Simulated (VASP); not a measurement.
Computed with PBE GGA with D3 dispersion (Becke-Johnson damping), VASP's PBE PAW potentials (set 64) (plane waves; VASP).

A VASP calculation is set up with these files.

**POSCAR**
```
VN
1.0
  0.0000000000   2.0415352818   2.0415352818
  2.0415352818   0.0000000000   2.0415352818
  2.0415352818   2.0415352818   0.0000000000
V N
1 1
Cart
  0.0000000000   0.0000000000   0.0000000000
  2.0415352818   2.0415352818   2.0415352818
```

INCAR:
```
# general
SYSTEM  = VN
PREC    = Accurate
ENCUT   = 520   # plane-wave cut-off (eV)
LREAL   = .False.   # projection in real space or not
LASPH   = .True.   # aspherical one-centre terms

# electronic loop
EDIFF   = 1E-6
NELM    = 100
ALGO    = Normal
LMAXMIX = 4   # l cut-off of mixed one-centre charges

# smearing
ISMEAR  = 1   # Methfessel-Paxton
SIGMA   = 0.1

# functional
GGA     = PE   # PBE
IVDW    = 12   # D3, Becke-Johnson

# ions
IBRION  = 2   # conjugate gradients
NSW     = 60   # most ionic steps
ISIF    = 3   # ions, shape and volume
EDIFFG  = -0.01   # ionic stop

# output
LWAVE   = .False.
LCHARG  = .False.
```

KPOINTS:
```
Automatic mesh
0
Gamma
14 14 14
0 0 0
```

POTCAR, in this order: V_sv N (PBE.64 set). Program: vasp_std.

Question: Estimate the energy per atom (σ→0), dispersion energy per cell, band gap (on the k-mesh).

Answer: 
```yaml
energy per atom (σ→0): -10.115 eV/atom
dispersion_energy: -946 meV per cell
band gap (on the k-mesh): none (metal, semimetal or under 0.01 eV)
```

OSZICAR:
```
...
   2 F= -.20230498E+02 E0= -.20230574E+02  d E =0.211050E-04
       N       E                     dE             d eps       ncg     rms          rms(c)
DAV:   1    -0.192848452274E+02   -0.17822E-02   -0.92584E-03  2709   0.154E+00    0.255E-01
DAV:   2    -0.192845653665E+02    0.27986E-03   -0.19420E-03  2709   0.705E-01    0.815E-02
DAV:   3    -0.192844522857E+02    0.11308E-03   -0.35305E-04  3077   0.239E-01    0.379E-02
DAV:   4    -0.192844405611E+02    0.11725E-04   -0.60265E-05  2924   0.103E-01    0.158E-02
DAV:   5    -0.192844396403E+02    0.92085E-06   -0.36976E-06  2699   0.230E-02
   3 F= -.20230529E+02 E0= -.20230605E+02  d E =-.101732E-04
```

The compound is VN in the rock salt structure, which distorts at low temperature. This run relaxes it. Symmetry was kept, so distortions that lower it aren't found. The start is the result of an earlier pass. The run is not spin-polarised, so no magnetic state was tried. VASP warned that the highest band is occupied, so more bands are needed.
